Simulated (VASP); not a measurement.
# W4O: core-level shifts, part 2 of 4

Aim: how the core levels of W4O differ from atom to atom, with and without the screening of the hole.

VASP 6.6.1, plane waves and PAW; the level of theory is named at each step.

Still holding for the runs below: This run has no spin polarisation, although W can carry a moment.

So far: Set-up; Relaxation.

**2. Relaxation (continued)**

Level of this step: PBEsol, no spin polarisation; plane waves and PAW (O, W) (VASP).

From OUTCAR (step 2):

```text
ion  position               nearest neighbor table
   1  0.002  0.000  0.683-   5 1.95
   2  0.502  0.500  0.683-   8 1.95
   3  0.003  0.500  0.683-   7 1.95
   4  0.501  0.000  0.683-   6 1.95
   5  0.000  0.000  0.601-   1 1.95  11 2.75  12 2.75   7 2.75   7 2.75   8 2.75   8 2.75  10 3.17
                             9 3.17   6 3.17   6 3.17
   6  0.500  0.000  0.601-   4 1.95  11 2.75  12 2.75   8 2.75   7 2.75   8 2.75   7 2.75   9 3.17
                            10 3.17   5 3.17   5 3.17
   7  0.000  0.500  0.601-   3 1.95   9 2.75  10 2.75   5 2.75   5 2.75   6 2.75   6 2.75  12 3.17
                            11 3.17   8 3.17   8 3.17
   8  0.500  0.500  0.601-   2 1.95   9 2.75  10 2.75   6 2.75   5 2.75   6 2.75   5 2.75  11 3.17
                            12 3.17   7 3.17   7 3.17
   9  0.750  0.500  0.506-   7 2.75   8 2.75  11 2.75  11 2.75  12 2.75  12 2.75  16 2.75  15 2.75
                             5 3.17   6 3.17  10 3.17  10 3.17  14 3.17  13 3.17
  10  0.250  0.500  0.506-   7 2.75   8 2.75  12 2.75  11 2.75  12 2.75  11 2.75  16 2.75  15 2.75
                             6 3.17   5 3.17   9 3.17   9 3.17  13 3.17  14 3.17
  11  0.750  0.000  0.506-   5 2.75   6 2.75   9 2.75   9 2.75  10 2.75  10 2.75  14 2.75  13 2.75
                             7 3.17   8 3.17  12 3.17  12 3.17  16 3.17  15 3.17
  12  0.250  0.000  0.506-   5 2.75   6 2.75  10 2.75   9 2.75  10 2.75   9 2.75  14 2.75  13 2.75
                             8 3.17   7 3.17  11 3.17  11 3.17  15 3.17  16 3.17
  13  0.000  0.000  0.411-  15 2.75  15 2.75  16 2.75  16 2.75  20 2.75  12 2.75  11 2.75  19 2.75
                            14 3.17  14 3.17  17 3.17  18 3.17  10 3.17   9 3.17
  14  0.500  0.000  0.411-  16 2.75  15 2.75  16 2.75  15 2.75  20 2.75  12 2.75  11 2.75  19 2.75
                            13 3.17  13 3.17  18 3.17  17 3.17   9 3.17  10 3.17
  15  0.000  0.500  0.411-  13 2.75  13 2.75  14 2.75  14 2.75  18 2.75  10 2.75   9 2.75  17 2.75
                            16 3.17  16 3.17  19 3.17  20 3.17  12 3.17  11 3.17
  16  0.500  0.500  0.411-  14 2.75  13 2.75  14 2.75  13 2.75  18 2.75  10 2.75   9 2.75  17 2.75
                            15 3.17  15 3.17  20 3.17  19 3.17  11 3.17  12 3.17
  17  0.750  0.500  0.317-  19 2.75  19 2.75  20 2.75  20 2.75  15 2.75  16 2.75  18 3.17  18 3.17
                            14 3.17  13 3.17
  18  0.250  0.500  0.317-  20 2.75  19 2.75  20 2.75  19 2.75  15 2.75  16 2.75  17 3.17  17 3.17
                            13 3.17  14 3.17
  19  0.750  0.000  0.317-  17 2.75  17 2.75  18 2.75  18 2.75  13 2.75  14 2.75  20 3.17  20 3.17
                            16 3.17  15 3.17
  20  0.250  0.000  0.317-  18 2.75  17 2.75  18 2.75  17 2.75  13 2.75  14 2.75  19 3.17  19 3.17
                            15 3.17  16 3.17

  LATTYP: Found a base centered orthorhombic cell.
 ALAT       =     6.3400000000
 B/A-ratio  =     1.4142135624
 C/A-ratio  =     3.7341617491

 Subroutine GETGRP returns: Found  1 space group operations
 (whereof  1 operations were pure point group operations)

The static configuration has the point symmetry C_1 .

 Found     10 irreducible k-points:

   k-points           NKPTS =     10   k-points in BZ     NKDIM =     10   number of bands    NBANDS=     80

   dimension x,y,z NGX =    32 NGY =   28 NGZ =  120
   dimension x,y,z NGXF=    64 NGYF=   56 NGZF=  240

   ENCUT  =  400.0 eV  29.40 Ry    5.42 a.u.  10.34  8.95 38.61*2*pi/ulx,y,z

   NELECT =     120.0000    total number of electrons

 k-points in reciprocal lattice and weights: Automatic mesh
   0.00000000  0.00000000  0.00000000       0.062
   0.25000000 -0.00000000  0.00000000       0.125
   0.25000000  0.25000000  0.00000000       0.125
   0.50000000 -0.00000000  0.00000000       0.062
   0.50000000  0.50000000  0.00000000       0.062
   0.00000000  0.25000000  0.00000000       0.125
   0.50000000  0.25000000  0.00000000       0.125
  -0.25000000  0.25000000  0.00000000       0.125
  -0.25000000  0.50000000  0.00000000       0.125
   0.00000000  0.50000000  0.00000000       0.062

 average (electrostatic) potential at core
       1 -76.3223       2 -76.3222       3 -76.3223       4 -76.3223       5 -46.1349
       6 -46.1349       7 -46.1349       8 -46.1348       9 -45.7088      10 -45.7112
      11 -45.7087      12 -45.7112      13 -45.9948      14 -45.9948      15 -45.9948
      16 -45.9948      17 -45.9667      18 -45.9668      19 -45.9668      20 -45.9668

 E-fermi :  -0.7225

 k-point     1 :       0.0000    0.0000    0.0000
  band No.  band energies     occupation
    ...
     53      -1.2492      2.00000
     54      -1.1911      2.00000
     55      -1.1535      2.00000
     56      -1.0073      1.99994
     57      -1.0073      1.99994
     58      -0.0181      0.00000
     59       0.1006      0.00000
     60       0.4784      0.00000
     61       0.4785      0.00000
     62       0.6524      0.00000
    ...

 k-point     2 :       0.2500   -0.0000    0.0000
  band No.  band energies     occupation
    ...
     55      -1.5276      2.00000
     56      -1.2069      2.00000
     57      -1.0882      2.00000
     58      -0.8553      1.93969
     59      -0.7965      1.70523
     60      -0.4317      0.00004
     61      -0.3428      0.00000
     62      -0.0004      0.00000
     63       0.0310      0.00000
     64       0.5128      0.00000
    ...

 k-point     3 :       0.2500    0.2500    0.0000
  band No.  band energies     occupation
    ...
     55      -1.5276      2.00000
     56      -1.2070      2.00000
     57      -1.0882      2.00000
     58      -0.8553      1.93980
     59      -0.7965      1.70490
     60      -0.4318      0.00004
     61      -0.3427      0.00000
     62      -0.0003      0.00000
     63       0.0308      0.00000
     64       0.5128      0.00000
    ...

  energy-cutoff  :      400.00
  volume of cell :      672.89
      direct lattice vectors                 reciprocal lattice vectors
     6.340000000  0.000000000  0.000000000     0.157728707 -0.111531038  0.000000000
     3.170000000  4.483056993  0.000000000     0.000000000  0.223062076  0.000000000
     0.000000000  0.000000000 23.674585489     0.000000000  0.000000000  0.042239388

 POSITION                                       TOTAL-FORCE (eV/Angst)
 -----------------------------------------------------------------------------------
      0.01095      0.00092     15.96709         0.007800     -0.006811      0.015330
      4.76440      2.24000     15.96707        -0.004632      0.007509      0.015218
      1.59495      2.24269     15.96723         0.009810     -0.007674      0.017237
      6.35061      4.48190     15.96712        -0.009928      0.005947      0.014431
      0.00084      0.00096     14.25414        -0.007460     -0.004767     -0.002338
      6.34461      4.48229     14.25413        -0.003709      0.004697     -0.000518
      7.92545      2.24270     14.25433        -0.006160     -0.006449     -0.003631
      4.75909      2.24069     14.25409        -0.002378      0.005223     -0.000537
      6.33970      2.24143     11.91173         0.004963      0.001176     -0.027131
      3.16964      2.24141     11.91464         0.006992      0.002263     -0.028326
      7.92503      4.48298     11.91149         0.002680      0.000549     -0.024840
      4.75489      4.48299     11.91471         0.005188      0.000468     -0.031104
      0.00000      0.00000      9.74153         0.002419     -0.009701     -1.065103
      3.17000      0.00000      9.74153        -0.001468      0.008602     -1.064693
      1.58500      2.24153      9.74153         0.000485     -0.010193     -1.064826
      4.75500      2.24153      9.74153        -0.002741      0.009431     -1.064625
      6.34000      2.24153      7.50000        -0.000435     -0.000079      1.079656
      3.17000      2.24153      7.50000        -0.000489     -0.000043      1.078216
      4.75500      0.00000      7.50000        -0.000498     -0.000042      1.079633
      1.58500      0.00000      7.50000        -0.000440     -0.000104      1.077950
 -----------------------------------------------------------------------------------
    total drift:                                0.004942      0.001196      0.168026

  FREE ENERGIE OF THE ION-ELECTRON SYSTEM (eV)
  ---------------------------------------------------
  free  energy   TOTEN  =      -239.3243224728 eV

  energy  without entropy=     -239.2670097445  energy(sigma->0) =     -239.29566611

 reached required accuracy - stopping structural energy minimisation

[... 3 further parts left out ...]
```

CONTCAR:

```
W4O
   1.00000000000000
     6.3399999999999999    0.0000000000000000    0.0000000000000000
     3.1699999999999999    4.4830569926999999    0.0000000000000000
     0.0000000000000000    0.0000000000000000   23.6745854891000000
  O               W
     4    16
Selective dynamics
Direct
     0.0016247969078137    0.0002061741615392    0.6744399631135352   T   T   T
     0.5016521198026339    0.4996595094454387    0.6744393656449462   T   T   T
     0.0014401513400629    0.5002590883910221    0.6744458161021062   T   T   T
     0.5018025475770236    0.9997414209263812    0.6744412927509884   T   T   T
     0.0000258553565734    0.0002144580443120    0.6020862214603183   T   T   T
     0.5008116107820074    0.9998299672618498    0.6020857230990149   T   T   T
     0.9999406486539364    0.5002602099054670    0.6020943431946438   T   T   T
     0.5007382677790516    0.4998125342715616    0.6020839275399080   T   T   T
     0.7499642577525419    0.4999772884226034    0.5031441997284468   T   T   T
     0.2499563780799249    0.4999739953963925    0.5032671446381096   T   T   T
     0.7500128464958541    0.9999830614180529    0.5031341417167203   T   T   T
     0.2499902008229495    0.9999857928338302    0.5032699408724256   T   T   T
     0.0000000000000000    0.0000000000000000    0.4114762009999993   F   F   F
     0.5000000000000000    0.0000000000000000    0.4114762009999993   F   F   F
     0.0000000000000000    0.5000000000000000    0.4114762009999993   F   F   F
     0.5000000000000000    0.5000000000000000    0.4114762009999993   F   F   F
     0.7500000000000000    0.5000000000000000    0.3167954090000009   F   F   F
     0.2500000000000000    0.5000000000000000    0.3167954090000009   F   F   F
     0.7500000000000000    0.0000000000000000    0.3167954090000009   F   F   F
     0.2500000000000000    0.0000000000000000    0.3167954090000009   F   F   F
```

LASPH is off, so gradient terms of the non-spherical density inside the spheres are left out; for open d or f shells this can shift gaps and moments. The PAW data sets were made with PBE, which is usual practice but a small mismatch for other functionals. The data set W keeps the semicore shell frozen, which is cheaper and a little less accurate.

Step by step (22 of 23):

| step | energy less that of the first step (eV) | largest force (eV/Å) |
| --- | --- | --- |
| 1 | 0.0000 | 6.4875 |
| 2 | 29.9697 | 60.4624 |
| 3 | -1.4740 | 5.6715 |
| 4 | -2.4825 | 4.7017 |
| 5 | -3.0211 | 5.4297 |
| 6 | -3.7396 | 1.4819 |
| 7 | -3.8233 | 1.1431 |
| 8 | -3.8250 | 1.1418 |
| 9 | -3.8440 | 1.1240 |
| 10 | -3.8535 | 1.1108 |
| 11 | -3.8540 | 1.1087 |
| 13 | -3.8619 | 1.1051 |
| 14 | -3.8656 | 1.0969 |
| 15 | -3.8756 | 1.1021 |
| 16 | -3.8942 | 1.1054 |
| 17 | -3.9059 | 1.0856 |
| 18 | -3.9069 | 1.0825 |
| 19 | -3.9060 | 1.0966 |
| 20 | -3.9070 | 1.0873 |
| 21 | -3.9072 | 1.0810 |
| 22 | -3.9072 | 1.0803 |
| 23 | -3.9073 | 1.0797 |

The atoms that moved most (Å):

| atom | dx | dy | dz | length |
| --- | --- | --- | --- | --- |
| O1 | -0.003 | 0.001 | -0.207 | 0.208 |
| O2 | -0.001 | -0.002 | -0.208 | 0.208 |
| O4 | 0.003 | -0.001 | -0.207 | 0.207 |
| O3 | -0.006 | 0.001 | -0.207 | 0.207 |
| W11 | 0.000 | 0.000 | -0.072 | 0.072 |
| W9 | 0.000 | 0.000 | -0.071 | 0.071 |
| W10 | 0.000 | 0.000 | -0.068 | 0.068 |
| W12 | 0.000 | 0.000 | -0.068 | 0.068 |

Final coordinates:

```cif
data_structure
_symmetry_space_group_name_H-M 'P 1'
_symmetry_Int_Tables_number 1
_cell_length_a 6.3400
_cell_length_b 5.4906
_cell_length_c 23.6746
_cell_angle_alpha 90.000
_cell_angle_beta 90.000
_cell_angle_gamma 54.736
_cell_volume 672.89
loop_
_atom_site_label
_atom_site_type_symbol
_atom_site_fract_x
_atom_site_fract_y
_atom_site_fract_z
_atom_site_occupancy
O1 O 0.00162 0.00021 0.67444 1
O2 O 0.50165 0.49966 0.67444 1
O3 O 0.00144 0.50026 0.67445 1
O4 O 0.50180 0.99974 0.67444 1
W5 W 0.00003 0.00021 0.60209 1
W6 W 0.50081 0.99983 0.60209 1
W7 W 0.99994 0.50026 0.60209 1
W8 W 0.50074 0.49981 0.60208 1
W9 W 0.74996 0.49998 0.50314 1
W10 W 0.24996 0.49997 0.50327 1
W11 W 0.75001 0.99998 0.50313 1
W12 W 0.24999 0.99999 0.50327 1
W13 W 0.00000 0.00000 0.41148 1
W14 W 0.50000 0.00000 0.41148 1
W15 W 0.00000 0.50000 0.41148 1
W16 W 0.50000 0.50000 0.41148 1
W17 W 0.75000 0.50000 0.31680 1
W18 W 0.25000 0.50000 0.31680 1
W19 W 0.75000 0.00000 0.31680 1
W20 W 0.25000 0.00000 0.31680 1
```

This step gave:

| Quantity | Value |
| --- | --- |
| free energy (TOTEN) | -239.3243 eV |
| energy at zero smearing | -239.2957 eV |
| Fermi energy | -0.7225 eV |

The forces on the free atoms are under 0.05 eV/Å, while the fixed ones keep up to 1.1 eV/Å.

Measured cost of this study's runs, whether or not they are used above (VASP, PBEsol, W4O, 20 atoms, cutoff 400 eV), all on 8 MPI ranks of AMD EPYC 7R43 (Zen 3), shared host:

| run | k-mesh | runs | wall time |
| --- | --- | --- | --- |
| relaxation of atoms | 4×4×1 | 1 | 9.2 min |
| SCF | 4×5×1 | 1 | 87 s |
| SCF, with a core hole | 4×5×1 | 3 | 82 s to 1.7 min each |

(Continued in part 3 of 4.)

[Lines on the potential files, build, host, timing and source positions are cut from VASP's logs without a mark.]

[Logs are printed without paths, hosts, clocks, repeated set-up lines and the standing remarks that a program may print on its own settings, such as how far it seeks lower states.]

[Hosts, paths, dates, database ids (printed as entryN), source tags and the programs' standing remarks are cut or masked in the printed files.]
